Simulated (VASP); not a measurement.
# A VASP study of Gd (Gadolinium) (LDA + U): structure first, properties next, part 4 of 12

What structure does Gd (Gadolinium) take at this level, and what are its properties? The start is a cell from a database of measured crystal structures.

VASP 6.6.1, plane waves and PAW; the level of theory is named at each step.

Still holding for the runs below: The k-mesh is coarse for a metal.

So far, moment of the cell, from the last line of the log (μB): step 2 (magnetic start: ferromagnetic) 15.5.

## Step 5: Magnetic start: antiferromagnetic, q = (1/2, 1/2, 1/2)

Level of this step: LDA, DFT+U (Gd f 5 eV), spin-polarised from an antiferromagnetic start; plane waves and PAW (Gd) (VASP).

Next, a pattern with opposite moments, which needs a doubled cell; q is given in the reciprocal vectors of the primitive cell.

The input, INCAR:

```
SYSTEM = Gd
PREC = Accurate
ENCUT = 450
EDIFF = 1E-06
NELM = 150
ISMEAR = 1
SIGMA = 0.2
LREAL = .FALSE.
ALGO = Normal
GGA = CA
NBANDS = 46
ISPIN = 2
MAGMOM = 7 -7 7 -7
LDAU = .TRUE.
LDAUTYPE = 2
LDAUL = 3
LDAUU = 5
LDAUJ = 0
LDAUPRINT = 1
LASPH = .TRUE.
LMAXMIX = 6
AMIX = 0.2
BMIX = 1E-04
AMIX_MAG = 0.8
BMIX_MAG = 1E-04
LORBIT = 11
LWAVE = .FALSE.
LCHARG = .FALSE.
KPAR = 4
ISIF = 2
```

The input, POSCAR:

```
Gd
1.0
    7.2720000000      0.0000000000      0.0000000000
    1.8180000000      3.1488683682      0.0000000000
    3.6360000000      0.0000000000      5.7826000000
Gd
4
Direct
    0.7083333333      0.6666666667      0.2500000000
    0.2083333333      0.6666666667      0.2500000000
    0.7916666667      0.3333333333      0.7500000000
    0.2916666667      0.3333333333      0.7500000000
```

The input, KPOINTS:

```
Automatic mesh
0
Gamma
7 7 7
0 0 0
```

Potentials, in the order of the species: Gd (PBE family, release 64).

Run with:

```
$ mpirun -np 4 vasp_std
```

The log of the run:

```text
[... set-up lines as in an earlier step ...]
 entering main loop
       N       E                     dE             d eps       ncg     rms          rms(c)
DAV:   1     0.845549383865E+03    0.84555E+03   -0.18020E+04 22550   0.659E+03
DAV:   2     0.322429125121E+03   -0.52312E+03   -0.46115E+03 28944   0.840E+02
DAV:   3     0.492913858799E+02   -0.27314E+03   -0.26737E+03 31408   0.503E+02
DAV:   4    -0.852110490398E+01   -0.57812E+02   -0.56824E+02 35292   0.215E+02
DAV:   5    -0.198693739132E+02   -0.11348E+02   -0.11206E+02 36374   0.110E+02    0.273E+02
DAV:   6    -0.403548847895E+02   -0.20486E+02   -0.34700E+01 32576   0.115E+02    0.220E+02
DAV:   7    -0.429985769306E+02   -0.26437E+01   -0.25183E+01 36384   0.491E+01    0.114E+02
DAV:   8    -0.437571355323E+02   -0.75856E+00   -0.13298E+01 34928   0.347E+01    0.329E+01
DAV:   9    -0.447962607414E+02   -0.10391E+01   -0.53245E+00 35080   0.254E+01    0.350E+01
DAV:  10    -0.450105158949E+02   -0.21426E+00   -0.21509E+00 36456   0.110E+01    0.370E+01
DAV:  11    -0.450919723708E+02   -0.81456E-01   -0.69956E-01 34962   0.775E+00    0.482E+01
DAV:  12    -0.451237852794E+02   -0.31813E-01   -0.33362E-01 36456   0.528E+00    0.631E+00
DAV:  13    -0.451322512044E+02   -0.84659E-02   -0.11525E-01 34872   0.323E+00    0.109E+01
DAV:  14    -0.451358891515E+02   -0.36379E-02   -0.50596E-02 36464   0.229E+00    0.977E+00
DAV:  15    -0.451376029379E+02   -0.17138E-02   -0.18675E-02 35048   0.103E+00    0.905E+00
DAV:  16    -0.451380864495E+02   -0.48351E-03   -0.10430E-02 36448   0.104E+00    0.422E+00
DAV:  17    -0.451384150476E+02   -0.32860E-03   -0.52519E-03 35640   0.631E-01    0.263E+00
DAV:  18    -0.451386663162E+02   -0.25127E-03   -0.28697E-03 36488   0.458E-01    0.140E+00
DAV:  19    -0.451387848357E+02   -0.11852E-03   -0.13943E-03 35552   0.317E-01    0.596E-01
DAV:  20    -0.451388636520E+02   -0.78816E-04   -0.80528E-04 36400   0.246E-01    0.324E-01
DAV:  21    -0.451389063954E+02   -0.42743E-04   -0.43213E-04 35624   0.150E-01    0.131E-01
DAV:  22    -0.451389348562E+02   -0.28461E-04   -0.28312E-04 36224   0.135E-01    0.135E-01
DAV:  23    -0.451389508132E+02   -0.15957E-04   -0.16228E-04 34400   0.909E-02    0.581E-02
DAV:  24    -0.451389612812E+02   -0.10468E-04   -0.10478E-04 32240   0.771E-02    0.211E-02
DAV:  25    -0.451389675392E+02   -0.62580E-05   -0.62606E-05 29808   0.572E-02    0.173E-02
DAV:  26    -0.451389716672E+02   -0.41280E-05   -0.41280E-05 26216   0.482E-02    0.178E-02
DAV:  27    -0.451389741390E+02   -0.24718E-05   -0.24724E-05 19984   0.374E-02    0.289E-02
DAV:  28    -0.451389758110E+02   -0.16720E-05   -0.16726E-05 18632   0.339E-02    0.235E-02
DAV:  29    -0.451389769083E+02   -0.10973E-05   -0.10925E-05 17712   0.273E-02    0.149E-02
DAV:  30    -0.451389776462E+02   -0.73790E-06   -0.73290E-06 17560   0.248E-02
   1 F= -.45138978E+02 E0= -.45136007E+02  d E =-.891234E-02  mag=    -0.0000
```

It took 5.6 min on 4 MPI ranks of Intel Xeon 6975P-C (Granite Rapids), shared host; peak memory 2.9 GiB; 22 min of CPU time.

From OUTCAR (step 5):

```text
   k-points           NKPTS =    100   k-points in BZ     NKDIM =    100   number of bands    NBANDS=     46

   ENCUT  =  450.0 eV  33.07 Ry    5.75 a.u.  12.58  6.29 11.81*2*pi/ulx,y,z

   NELECT =      72.0000    total number of electrons

atom =   1  type =  1  l = 3

 onsite density matrix

spin component  1

  0.9895  0.0000  0.0000 -0.0001 -0.0000 -0.0000 -0.0000
  0.0000  0.9895 -0.0000 -0.0000 -0.0000 -0.0000  0.0000
  0.0000 -0.0000  0.9892 -0.0000 -0.0000 -0.0000 -0.0000
 -0.0001 -0.0000 -0.0000  0.9894  0.0000  0.0000  0.0000
 -0.0000 -0.0000 -0.0000  0.0000  0.9892 -0.0000 -0.0000
 -0.0000 -0.0000 -0.0000  0.0000 -0.0000  0.9895  0.0000
 -0.0000  0.0000 -0.0000  0.0000 -0.0000  0.0000  0.9892

spin component  2

  0.0035 -0.0001 -0.0000  0.0003  0.0001  0.0000  0.0000
 -0.0001  0.0021 -0.0001  0.0003  0.0001  0.0001 -0.0000
 -0.0000 -0.0001  0.0009  0.0001 -0.0000 -0.0000 -0.0000
  0.0003  0.0003  0.0001  0.0033 -0.0001 -0.0002 -0.0000
  0.0001  0.0001 -0.0000 -0.0001  0.0009 -0.0001 -0.0000
  0.0000  0.0001 -0.0000 -0.0002 -0.0001  0.0022 -0.0001
  0.0000 -0.0000 -0.0000 -0.0000 -0.0000 -0.0001  0.0007

 occupancies and eigenvectors

  o =  0.0007  v =  0.0000  0.0000  0.0000  0.0000  0.0000  0.0000  0.0000 -0.0000  0.0316  0.1625 -0.0000  0.0938  0.0548  0.9802      0.0000  0.0000  0.0000  0.0000  0.0000  0.0000  0.0000  0.0000  0.0000  0.0000  0.0000  0.0000  0.0000  0.0000
  o =  0.0009  v =  0.0000  0.0000  0.0000  0.0000  0.0000  0.0000  0.0000 -0.0477 -0.1141 -0.4930  0.0894  0.8540  0.0659 -0.0000      0.0000  0.0000  0.0000  0.0000  0.0000  0.0000  0.0000  0.0000  0.0000  0.0000  0.0000  0.0000  0.0000  0.0000
  o =  0.0009  v =  0.0000  0.0000  0.0000  0.0000  0.0000  0.0000  0.0000 -0.0000 -0.0099 -0.8502  0.0000 -0.4909 -0.0171  0.1893      0.0000  0.0000  0.0000  0.0000  0.0000  0.0000  0.0000  0.0000  0.0000  0.0000  0.0000  0.0000  0.0000  0.0000
  o =  0.0020  v =  0.0000  0.0000  0.0000  0.0000  0.0000  0.0000  0.0000  0.0966  0.8286 -0.0766 -0.2277  0.1326 -0.4784  0.0000      0.0000  0.0000  0.0000  0.0000  0.0000  0.0000  0.0000  0.0000  0.0000  0.0000  0.0000  0.0000  0.0000  0.0000
  o =  0.0023  v =  0.0000  0.0000  0.0000  0.0000  0.0000  0.0000  0.0000  0.0000  0.4989 -0.0272 -0.0000 -0.0157  0.8641 -0.0584      0.0000  0.0000  0.0000  0.0000  0.0000  0.0000  0.0000  0.0000  0.0000  0.0000  0.0000  0.0000  0.0000  0.0000
  o =  0.0032  v =  0.0000  0.0000  0.0000  0.0000  0.0000  0.0000  0.0000  0.6453 -0.2137 -0.0318 -0.7202  0.0551  0.1234  0.0000      0.0000  0.0000  0.0000  0.0000  0.0000  0.0000  0.0000  0.0000  0.0000  0.0000  0.0000  0.0000  0.0000  0.0000
  o =  0.0037  v =  0.0000  0.0000  0.0000  0.0000  0.0000  0.0000  0.0000 -0.7563 -0.0693 -0.0058 -0.6492  0.0100  0.0400  0.0000      0.0000  0.0000  0.0000  0.0000  0.0000  0.0000  0.0000  0.0000  0.0000  0.0000  0.0000  0.0000  0.0000  0.0000
  o =  0.9891  v = -0.0000  0.0241  0.7422 -0.0000  0.4285  0.0418  0.5130  0.0000  0.0000  0.0000  0.0000  0.0000  0.0000  0.0000      0.0000  0.0000  0.0000  0.0000  0.0000  0.0000  0.0000  0.0000  0.0000  0.0000  0.0000  0.0000  0.0000  0.0000
  o =  0.9892  v =  0.0300  0.0034 -0.4977 -0.0905  0.8621 -0.0020 -0.0000  0.0000  0.0000  0.0000  0.0000  0.0000  0.0000  0.0000      0.0000  0.0000  0.0000  0.0000  0.0000  0.0000  0.0000  0.0000  0.0000  0.0000  0.0000  0.0000  0.0000  0.0000
  o =  0.9892  v =  0.0000 -0.0255 -0.4424 -0.0000 -0.2554 -0.0441  0.8582  0.0000  0.0000  0.0000  0.0000  0.0000  0.0000  0.0000      0.0000  0.0000  0.0000  0.0000  0.0000  0.0000  0.0000  0.0000  0.0000  0.0000  0.0000  0.0000  0.0000  0.0000
  o =  0.9894  v =  0.4159  0.2123 -0.0329  0.8732  0.0571 -0.1226 -0.0000  0.0000  0.0000  0.0000  0.0000  0.0000  0.0000  0.0000      0.0000  0.0000  0.0000  0.0000  0.0000  0.0000  0.0000  0.0000  0.0000  0.0000  0.0000  0.0000  0.0000  0.0000
[...]
o =  0.0037  v =  0.0000  0.0000  0.0000  0.0000  0.0000  0.0000  0.0000 -0.7563 -0.0693 -0.0058 -0.6492  0.0100  0.0400  0.0000      0.0000  0.0000  0.0000  0.0000  0.0000  0.0000  0.0000  0.0000  0.0000  0.0000  0.0000  0.0000  0.0000  0.0000
  o =  0.9891  v = -0.0000  0.0241  0.7422 -0.0000  0.4285  0.0418  0.5130  0.0000  0.0000  0.0000  0.0000  0.0000  0.0000  0.0000      0.0000  0.0000  0.0000  0.0000  0.0000  0.0000  0.0000  0.0000  0.0000  0.0000  0.0000  0.0000  0.0000  0.0000
  o =  0.9892  v =  0.0300  0.0034 -0.4977 -0.0905  0.8621 -0.0020 -0.0000  0.0000  0.0000  0.0000  0.0000  0.0000  0.0000  0.0000      0.0000  0.0000  0.0000  0.0000  0.0000  0.0000  0.0000  0.0000  0.0000  0.0000  0.0000  0.0000  0.0000  0.0000
  o =  0.9892  v =  0.0000 -0.0255 -0.4424 -0.0000 -0.2554 -0.0441  0.8582  0.0000  0.0000  0.0000  0.0000  0.0000  0.0000  0.0000      0.0000  0.0000  0.0000  0.0000  0.0000  0.0000  0.0000  0.0000  0.0000  0.0000  0.0000  0.0000  0.0000  0.0000
  o =  0.9894  v =  0.4159  0.2123 -0.0329  0.8732  0.0571 -0.1226 -0.0000  0.0000  0.0000  0.0000  0.0000  0.0000  0.0000  0.0000      0.0000  0.0000  0.0000  0.0000  0.0000  0.0000  0.0000  0.0000  0.0000  0.0000  0.0000  0.0000  0.0000  0.0000
  o =  0.9894  v = -0.0000 -0.4988  0.0585 -0.0000  0.0338 -0.8639 -0.0190  0.0000  0.0000  0.0000  0.0000  0.0000  0.0000  0.0000      0.0000  0.0000  0.0000  0.0000  0.0000  0.0000  0.0000  0.0000  0.0000  0.0000  0.0000  0.0000  0.0000  0.0000
  o =  0.9895  v = -0.8243  0.4395 -0.0226  0.2467  0.0392 -0.2538  0.0000  0.0000  0.0000  0.0000  0.0000  0.0000  0.0000  0.0000      0.0000  0.0000  0.0000  0.0000  0.0000  0.0000  0.0000  0.0000  0.0000  0.0000  0.0000  0.0000  0.0000  0.0000
  o =  0.9896  v = -0.3829 -0.7153 -0.0260  0.4104  0.0451  0.4130  0.0000  0.0000  0.0000  0.0000  0.0000  0.0000  0.0000  0.0000      0.0000  0.0000  0.0000  0.0000  0.0000  0.0000  0.0000  0.0000  0.0000  0.0000  0.0000  0.0000  0.0000  0.0000

atom =   4  type =  1  l = 3

 onsite density matrix

spin component  1

spin component  2

 occupancies and eigenvectors

 E-fermi :   2.7294

 spin component 1
 k-point     1 :       0.0000    0.0000    0.0000
  band No.  band energies     occupation
    ...
     32       0.6143      1.00000
     33       0.8975      1.00000
     34       0.9044      1.00000
     35       2.6121      0.91396
     36       2.6522      0.80148
     37       4.0940     -0.00000
     38       4.3251     -0.00000
     39       4.3681     -0.00000
     40       4.4458     -0.00000
     41       4.4681     -0.00000
    ...

 k-point     2 :       0.1429    0.0000    0.0000
  band No.  band energies     occupation
    ...
     31      -1.7874      1.00000
     32       0.7062      1.00000
     33       0.8076      1.00000
     34       1.0564      1.00000
     35       2.5287      1.02549
     36       2.7494      0.41600
     37       3.8662     -0.00000
     38       4.0556     -0.00000
     39       4.2955     -0.00000
     40       4.3737     -0.00000
    ...

  Total       -3.0509024     -3.3123505     -3.7535275     -0.2264207      0.1063627     -0.1842255
  in kB      -36.9153819    -40.0788586    -45.4170224     -2.7396512      1.2869697     -2.2290961
  external PRESSURE =     -40.8037543 kB  Pullay stress =       0.0000000 kB

 POSITION                                       TOTAL-FORCE (eV/Angst)
 -----------------------------------------------------------------------------------
      7.27200      2.09925      1.44565        -0.004850      0.002800     -0.032966
      3.63600      2.09925      1.44565        -0.004850      0.002800     -0.032966
      9.09000      1.04962      4.33695         0.004850     -0.002800      0.032966
      5.45400      1.04962      4.33695         0.004850     -0.002800      0.032966
 -----------------------------------------------------------------------------------
    total drift:                                0.000000      0.000000      0.000000

  FREE ENERGIE OF THE ION-ELECTRON SYSTEM (eV)
  ---------------------------------------------------
  free  energy   TOTEN  =       -45.1389776462 eV

  energy  without entropy=      -45.1300653029  energy(sigma->0) =      -45.13600687

 magnetization (x)
# of ion       s       p       d       f       tot
--------------------------------------------------
    1        0.010  -0.057   0.180   6.907   7.040
    2       -0.010   0.057  -0.180  -6.907  -7.040
    3        0.010  -0.057   0.180   6.907   7.040
    4       -0.010   0.057  -0.180  -6.907  -7.040
--------------------------------------------------
tot          0.000   0.000  -0.000   0.000   0.000

[... 15 further parts left out ...]
```

At this level the cell is under a tension of 4.1 GPa, so at these settings it is away from equilibrium.

This step gave:

```yaml
scf_cycles: 30
irreducible_k_points: 100
symmetry_operations: 4
free_energy_toten: -45.14 eV
energy_at_zero_smearing: -45.14 eV
fermi_energy: 2.729 eV
pressure: -4.080 GPa
```

Spin moment in the PAW sphere by atom:

```csv
atom,spin moment in the PAW sphere (μB)
Gd1,7.04
Gd2,-7.04
Gd3,7.04
Gd4,-7.04
```

The energy lies +36.8 meV an atom from the first pattern. The run ends antiferromagnetic with a largest moment of 7.04 μB, and the mesh shows no gap.

[end of part 4 of 12]

[Lines on the potential files, build, host, timing and source positions are cut from VASP's logs without a mark.]

[Logs are printed without paths, hosts, clocks, repeated set-up lines and the standing remarks that a program may print on its own settings, such as how far it seeks lower states.]

[Hosts, paths, dates, database ids (printed as entryN), source tags and the programs' standing remarks are cut or masked in the printed files.]

[A measured line is paired with the nearest computed mode of its activity, which favours agreement.]

[In band tables of VASP the shares of atoms and orbitals are scaled to a sum of 1 inside the atoms' spheres.]
